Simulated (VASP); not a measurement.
Calculation: PBE GGA with D3 dispersion (Becke-Johnson damping), VASP's PBE PAW potentials (set 64) (plane waves; VASP).

VASP ran on this input.

### POSCAR
```
MoS2 on Ir
1
    5.4732800000     0.0000000000     0.0000000000
   -2.7366400000     4.7400000000     0.0000000000
    0.0000000000     0.0000000000    27.7244750000
Ir Mo S
16 3 6
Direct
  0.0025138926   0.0035428959   0.2817549523
  0.3284863344   0.1635172225   0.3599530551
  0.1666670000   0.3333330000   0.4399267351
  0.0129890368   0.9981794978   0.5179683820
  0.0010290033   0.4974861074   0.2817549523
  0.3364827775   0.6649701120   0.3599530551
  0.1635636168   0.8261061716   0.4381267556
  0.9851904610   0.4870109632   0.5179683820
  0.5000000000   0.0000000000   0.2831957959
  0.8350298880   0.1715136656   0.3599530551
  0.6625435548   0.3364363832   0.4381267556
  0.5000000000   0.0000000000   0.5143039129
  0.4964571041   0.4989709967   0.2817549523
  0.8333330000   0.6666670000   0.3583919629
  0.6738938284   0.8374564452   0.4381267556
  0.5018205022   0.5148095390   0.5179683820
  0.4996830067   0.3319271000   0.6567650649
  0.8322440932   0.0003169933   0.6567650649
  0.1680729000   0.6677559068   0.6567650649
  0.5000947386   0.6623866851   0.7142844838
  0.5004777287   0.6591594933   0.5984565040
  0.8376133149   0.3377080535   0.7142844838
  0.8408405067   0.3413182354   0.5984565040
  0.1622919465   0.9999052614   0.7142844838
  0.1586817646   0.9995222713   0.5984565040
```

File KPOINTS:
```
Automatic mesh
0
Gamma
5 5 1
0 0 0
```

INCAR:
```
SYSTEM = MoS2 on Ir
PREC = Normal
ENCUT = 350
EDIFF = 1E-6
NELM = 100
ALGO = Normal
LREAL = Auto
LASPH = .TRUE.
ISMEAR = 1
SIGMA = 0.1
GGA = PE
IVDW = 12
LMAXMIX = 6
LWAVE = .FALSE.
LCHARG = .FALSE.
NELMIN = 4
LDIPOL = .TRUE.
IDIPOL = 3
DIPOL = 0.5 0.5 0.5
SYMPREC = 1E-4
LVHAR = .TRUE.
LORBIT = 11
```

POTCAR, in this order: Ir Mo S (PBE.64 set). Program: vasp_std. Read from the step before: WAVECAR.

Output of the run:

File OSZICAR:
```
       N       E                     dE             d eps       ncg     rms          rms(c)
DAV:   1    -0.200463447383E+03   -0.20046E+03   -0.89104E-01  2328   0.529E+00    0.532E+00
DAV:   2    -0.294725658714E+03   -0.94262E+02   -0.15852E+02  2282   0.802E+01    0.710E+01
DAV:   3    -0.197095476142E+03    0.97630E+02   -0.18816E+02  2222   0.576E+01    0.870E+00
DAV:   4    -0.199756552412E+03   -0.26611E+01   -0.28026E+01  1832   0.165E+01    0.376E+00
DAV:   5    -0.200042676589E+03   -0.28612E+00   -0.46012E+00  1688   0.660E+00    0.152E+00
DAV:   6    -0.200094477477E+03   -0.51801E-01   -0.59563E-01  1696   0.287E+00    0.110E+00
DAV:   7    -0.200086026792E+03    0.84507E-02   -0.85639E-02  1984   0.147E+00    0.729E-01
DAV:   8    -0.200085235294E+03    0.79150E-03   -0.90888E-03  1576   0.290E-01    0.712E-01
DAV:   9    -0.200084680807E+03    0.55449E-03   -0.12032E-03  1920   0.131E-01    0.707E-01
DAV:  10    -0.200083466766E+03    0.12140E-02   -0.19163E-03  1896   0.219E-01    0.606E-01
DAV:  11    -0.200082066242E+03    0.14005E-02   -0.45580E-03  1824   0.335E-01    0.340E-01
DAV:  12    -0.200081436916E+03    0.62933E-03   -0.22211E-03  1864   0.272E-01    0.200E-01
DAV:  13    -0.200081296856E+03    0.14006E-03   -0.61457E-04  1888   0.132E-01    0.182E-01
DAV:  14    -0.200081236591E+03    0.60265E-04   -0.25957E-04  1832   0.815E-02    0.138E-01
DAV:  15    -0.200081178588E+03    0.58003E-04   -0.12694E-04  1864   0.675E-02    0.856E-02
DAV:  16    -0.200081103751E+03    0.74836E-04   -0.12126E-04  2008   0.655E-02    0.776E-02
DAV:  17    -0.200081090546E+03    0.13205E-04   -0.30986E-05  1696   0.212E-02    0.663E-02
DAV:  18    -0.200081072403E+03    0.18143E-04   -0.21270E-05  1784   0.245E-02    0.341E-02
DAV:  19    -0.200081062546E+03    0.98568E-05   -0.13786E-05  1608   0.188E-02    0.216E-02
DAV:  20    -0.200081061909E+03    0.63689E-06   -0.81979E-06  1448   0.922E-03
   1 F= -.21364138E+03 E0= -.21364387E+03  d E =0.748476E-02
```

OUTCAR:
```
------------------------ aborting loop because EDIFF is reached ----------------------------------------
 Edisp (eV)  -13.56032
  FORCE on cell =-STRESS in cart. coord.  units (eV):
  Direction    XX          YY          ZZ          XY          YZ          ZX
  --------------------------------------------------------------------------------------
  Total     -16.43052   -16.43052     2.49374     0.00000     0.00000    -0.00000
  in kB     -36.59928   -36.59929     5.55486     0.00000     0.00000    -0.00000
  external pressure =      -22.55 kB  Pullay stress =        0.00 kB
  volume of cell :      719.27
      direct lattice vectors                 reciprocal lattice vectors
     5.473280000  0.000000000  0.000000000     0.182705800  0.105485232  0.000000000
    -2.736640000  4.740000000  0.000000000     0.000000000  0.210970464  0.000000000
     0.000000000  0.000000000 27.724475000     0.000000000  0.000000000  0.036069213
 POSITION                                       TOTAL-FORCE (eV/Angst)
 -----------------------------------------------------------------------------------
      0.00406      0.01679      7.81151        -0.026393     -0.195499     -0.320411
      1.35041      0.77507      9.97951         0.136790      0.150414      0.261992
      0.00000      1.58000     12.19674        -0.000000     -0.000000     -0.743167
     -2.66057      4.73137     14.36040        -0.011862      0.101689      0.219510
     -1.35581      2.35808      7.81151        -0.156110      0.120606     -0.320411
      0.02188      3.15196      9.97951        -0.198657      0.043256      0.261992
     -1.36553      3.91574     12.14683         0.154027     -0.046859     -0.194879
      4.05945      2.30843     14.36040         0.093996     -0.040571      0.219510
      2.73664      0.00000      7.85145        -0.000000     -0.000000     -0.602238
      4.10098      0.81297      9.97951         0.061867     -0.193670      0.261992
      2.70558      1.59471     12.14683        -0.117595     -0.109961     -0.194879
      2.73664      0.00000     14.25881        -0.000000     -0.000000      0.374275
      1.35174      2.36512      7.81151         0.182503      0.074893     -0.320411
      2.73664      3.16000      9.93623        -0.000000     -0.000000      0.628153
      1.39659      3.96954     12.14683        -0.036432      0.156821     -0.194879
      1.33776      2.44020     14.36040        -0.082134     -0.061117      0.219510
      1.82654      1.57333     18.20847         0.044926     -0.064456      0.121154
      4.55424      0.00150     18.20847        -0.078283     -0.006679      0.121154
     -0.90750      3.16516     18.20847         0.033357      0.071135      0.121154
      0.92444      3.13971     19.80316        -0.098547      0.150224     -0.544361
      0.93537      3.12442     16.59189        -0.023915      0.030273      0.571320
      3.66031      1.60074     19.80316        -0.080824     -0.160456     -0.544361
      3.66809      1.61785     16.59189        -0.014260     -0.035847      0.571320
     -1.84811      4.73955     19.80316         0.179371      0.010232     -0.544361
     -1.86682      4.73774     16.59189         0.038175      0.005574      0.571320
 -----------------------------------------------------------------------------------
    total drift:                                0.000007      0.000013      0.003377
  FREE ENERGIE OF THE ION-ELECTRON SYSTEM (eV)
  ---------------------------------------------------
  free  energy   TOTEN  =      -213.6413778257 eV

  energy  without entropy=     -213.6488625889  energy(sigma->0) =     -213.64387275

 total charge

# of ion       s       p       d       tot
------------------------------------------
    1        0.666   0.574   6.922   8.162
    2        0.671   0.744   6.962   8.378
    3        0.671   0.735   6.963   8.368
    4        0.657   0.666   7.017   8.341
    5        0.666   0.574   6.922   8.162
    6        0.671   0.744   6.962   8.378
    7        0.673   0.741   6.962   8.376
    8        0.657   0.666   7.017   8.341
    9        0.668   0.582   6.921   8.172
   10        0.671   0.744   6.962   8.378
   11        0.673   0.741   6.962   8.376
   12        0.657   0.601   7.039   8.298
   13        0.666   0.574   6.922   8.162
   14        0.674   0.745   6.962   8.381
   15        0.673   0.741   6.962   8.376
   16        0.657   0.666   7.017   8.341
   17        0.402   0.571   4.409   5.382
   18        0.402   0.571   4.409   5.382
   19        0.402   0.571   4.409   5.382
   20        1.365   2.318   0.000   3.683
   21        1.348   2.320   0.000   3.668
   22        1.365   2.318   0.000   3.683
   23        1.348   2.320   0.000   3.668
   24        1.365   2.318   0.000   3.683
   25        1.348   2.320   0.000   3.668
--------------------------------------------------
tot         20.019  26.467 124.702 171.187
```
(Selected blocks of OUTCAR.)

This is a single-point run, converged in its electronic steps, on a geometry that is not relaxed at this level: forces reach 0.74 eV/Å.

The cell is a stack of two materials forced onto one in-plane lattice, which leaves the slab strained.
